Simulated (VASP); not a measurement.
```yaml
crystal:
  lattice:
    - [3.87655, 0.00000, 0.00000]
    - [0.00000, 3.87655, 0.00000]
    - [0.00000, 0.00000, 3.87655]
  atoms:
    - { symbol: Ti, position: [0.00000, 0.00000, 0.00000] }
    - { symbol: Pt, position: [0.00000, 0.50000, 0.50000] }
    - { symbol: Pt, position: [0.50000, 0.00000, 0.50000] }
    - { symbol: Pt, position: [0.50000, 0.50000, 0.00000] }
```

These are LDA (Ceperley-Alder, Perdew-Zunger), VASP's LDA PAW potentials (set 64) (plane waves; VASP) values and carry that method's errors. Settings: 520 eV cut-off, 9×9×9 Γ-centred mesh, tetrahedra with Blöchl corrections, potentials Ti_sv Pt.

Unless said otherwise, spin-orbit coupling is left out, though it shifts the bands of the heavy elements here.

Task: Tabulate the total density of states (states/eV per cell) against energy (eV; zero at the valence-band maximum or, without a gap, the Fermi level).

Result: 
```json
[
 {"E (eV)": "-10.00", "DOS (states/eV)": "0.15"},
 {"E (eV)": "-9.81", "DOS (states/eV)": "0.20"},
 {"E (eV)": "-9.62", "DOS (states/eV)": "0.25"},
 {"E (eV)": "-9.53", "DOS (states/eV)": "0.27"},
 {"E (eV)": "-9.34", "DOS (states/eV)": "0.31"},
 {"E (eV)": "-9.15", "DOS (states/eV)": "0.35"},
 {"E (eV)": "-8.96", "DOS (states/eV)": "0.41"},
 {"E (eV)": "-8.77", "DOS (states/eV)": "0.48"},
 {"E (eV)": "-8.68", "DOS (states/eV)": "0.51"},
 {"E (eV)": "-8.49", "DOS (states/eV)": "0.59"},
 {"E (eV)": "-8.30", "DOS (states/eV)": "0.74"},
 {"E (eV)": "-8.12", "DOS (states/eV)": "0.96"},
 {"E (eV)": "-7.93", "DOS (states/eV)": "1.04"},
 {"E (eV)": "-7.74", "DOS (states/eV)": "1.35"},
 {"E (eV)": "-7.64", "DOS (states/eV)": "2.23"},
 {"E (eV)": "-7.46", "DOS (states/eV)": "1.55"},
 {"E (eV)": "-7.27", "DOS (states/eV)": "1.44"},
 {"E (eV)": "-7.08", "DOS (states/eV)": "2.27"},
 {"E (eV)": "-6.89", "DOS (states/eV)": "4.43"},
 {"E (eV)": "-6.80", "DOS (states/eV)": "5.81"},
 {"E (eV)": "-6.61", "DOS (states/eV)": "7.32"},
 {"E (eV)": "-6.42", "DOS (states/eV)": "6.92"},
 {"E (eV)": "-6.23", "DOS (states/eV)": "6.23"},
 {"E (eV)": "-6.04", "DOS (states/eV)": "5.41"},
 {"E (eV)": "-5.95", "DOS (states/eV)": "4.85"},
 {"E (eV)": "-5.76", "DOS (states/eV)": "3.75"},
 {"E (eV)": "-5.57", "DOS (states/eV)": "4.24"},
 {"E (eV)": "-5.38", "DOS (states/eV)": "4.29"},
 {"E (eV)": "-5.20", "DOS (states/eV)": "4.73"},
 {"E (eV)": "-5.10", "DOS (states/eV)": "4.88"},
 {"E (eV)": "-4.91", "DOS (states/eV)": "4.21"},
 {"E (eV)": "-4.73", "DOS (states/eV)": "6.31"},
 {"E (eV)": "-4.54", "DOS (states/eV)": "5.56"},
 {"E (eV)": "-4.35", "DOS (states/eV)": "6.65"},
 {"E (eV)": "-4.16", "DOS (states/eV)": "4.81"},
 {"E (eV)": "-4.07", "DOS (states/eV)": "4.39"},
 {"E (eV)": "-3.88", "DOS (states/eV)": "3.84"},
 {"E (eV)": "-3.69", "DOS (states/eV)": "6.62"},
 {"E (eV)": "-3.50", "DOS (states/eV)": "8.23"},
 {"E (eV)": "-3.31", "DOS (states/eV)": "5.21"},
 {"E (eV)": "-3.22", "DOS (states/eV)": "5.09"},
 {"E (eV)": "-3.03", "DOS (states/eV)": "4.52"},
 {"E (eV)": "-2.84", "DOS (states/eV)": "7.03"},
 {"E (eV)": "-2.65", "DOS (states/eV)": "7.12"},
 {"E (eV)": "-2.47", "DOS (states/eV)": "5.31"},
 {"E (eV)": "-2.37", "DOS (states/eV)": "4.24"},
 {"E (eV)": "-2.18", "DOS (states/eV)": "3.61"},
 {"E (eV)": "-2.00", "DOS (states/eV)": "3.10"},
 {"E (eV)": "-1.81", "DOS (states/eV)": "5.17"},
 {"E (eV)": "-1.62", "DOS (states/eV)": "3.95"},
 {"E (eV)": "-1.43", "DOS (states/eV)": "2.13"},
 {"E (eV)": "-1.34", "DOS (states/eV)": "1.91"},
 {"E (eV)": "-1.15", "DOS (states/eV)": "1.80"},
 {"E (eV)": "-0.96", "DOS (states/eV)": "2.02"},
 {"E (eV)": "-0.77", "DOS (states/eV)": "2.45"},
 {"E (eV)": "-0.58", "DOS (states/eV)": "2.43"},
 {"E (eV)": "-0.49", "DOS (states/eV)": "1.88"},
 {"E (eV)": "-0.30", "DOS (states/eV)": "0.97"},
 {"E (eV)": "-0.11", "DOS (states/eV)": "0.68"},
 {"E (eV)": "0.08", "DOS (states/eV)": "1.49"},
 {"E (eV)": "0.26", "DOS (states/eV)": "7.80"},
 {"E (eV)": "0.36", "DOS (states/eV)": "8.96"}
]
```
The table stops just above the Fermi level because the run held only 25 bands, too few to give the full density of states higher up.
Within 2 eV below the Fermi level the largest weight inside VASP's projection spheres is Pt d.

The compound is Pt3Ti in the L1_2 structure. It was relaxed first.
